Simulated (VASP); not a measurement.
A cell of KBr (rock salt) near equilibrium:

```xyz
2
Lattice="0.0000 3.3506 3.3506 3.3506 0.0000 3.3506 3.3506 3.3506 0.0000" Properties=species:S:1:pos:R:3 pbc="T T T"
K      0.0000     0.0000     0.0000
Br     3.3506     3.3506     3.3506
```

These are PBE GGA, VASP's PBE PAW potentials (set 64) (plane waves; VASP 6.6.1) values and carry that method's errors.

```csv
run,ΔE (meV/atom),σxx,σyy,σzz,"largest shear component, with its sign (GPa)",gap (eV)
as it is,0.0,0.05,0.05,0.05,0.00,4.31
after one change,0.5,0.10,0.38,0.10,0.00,4.34
```
Stress is in GPa, positive when the cell is compressed; gaps are those on the k-mesh, and 0.00 means metallic.

**Question.** Name the change that produced these shifts.
A. uniaxial strain of -1.0 % along y
B. biaxial strain of +1.5 % in the yz plane
C. isotropic strain of +1.0 %
D. biaxial strain of -2.0 % in the xz plane

**Answer.** A, uniaxial strain of -1.0 % along y

The compound is KBr in the rock salt structure.
